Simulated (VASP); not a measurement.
Here is a VASP 6.6.1 calculation.

Contents of INCAR:

```
SYSTEM = TeMoS
PREC = Accurate ; ENCUT = 520
EDIFF = 1E-6 ; ISMEAR = 0
SIGMA = 0.05 ; LREAL = .FALSE.
LASPH = .TRUE. ; NELM = 100
ALGO = Normal ; ISIF = 2
LWAVE = .FALSE. ; LCHARG = .TRUE.
LDIPOL = .TRUE. ; IDIPOL = 3
DIPOL = 0.5 0.5 0.258 ; GGA = PE
IVDW = 12 ; LELF = .TRUE.
LVHAR = .TRUE. ; LVACPOTAV = .TRUE.
NBANDS = 20
```

Contents of KPOINTS:

```
regular mesh
0
G
  9 9 1
  0 0 0
```

The input POSCAR:

```
TeMoS
1.0
    3.3271964185      0.0000000000      0.0000000000
   -1.6635982092      2.8814366218      0.0000000000
    0.0000000000      0.0000000000     24.2792223025
Mo S Te
1 1 1
Direct
    0.0000000000      0.0000000000      0.2640429700
    0.3333333333      0.6666666667      0.3249532070
    0.3333333333      0.6666666667      0.1853436632
```

Potentials or basis: VASP PAW PBE potentials, release 64 (Mo_sv, S, Te).

The run is started by

```console
$ cat potpaw_PBE.64/Mo_sv/POTCAR potpaw_PBE.64/S/POTCAR potpaw_PBE.64/Te/POTCAR > POTCAR
$ mpirun -np 1 vasp_std > vasp.out
```

Q: Estimate the ionisation potential of the upper face.

A: 5.89 eV.

Q: Predict the largest force.

A: 0.018 eV/Å.

Q: Estimate the band gap on the k mesh.

A: 1.20 eV, indirect (least direct gap 1.51 eV).

Q: Predict the dispersion energy per atom.

A: -0.361 eV.

Forces in eV/Å, atoms in the order of the input:
```
Mo   0.000  0.000  0.018
S    0.000  0.000 -0.009
Te   0.000  0.000 -0.009
```

Caveat: spin-orbit coupling is left out, which moves the levels of the heavy elements.

Cost: the PBE+D3(BJ) single point behind this (3 atoms in its input) took 1.8 min on one MPI rank of Intel Xeon 6975P-C (Granite Rapids). The host was shared with other jobs, which can slow a run.
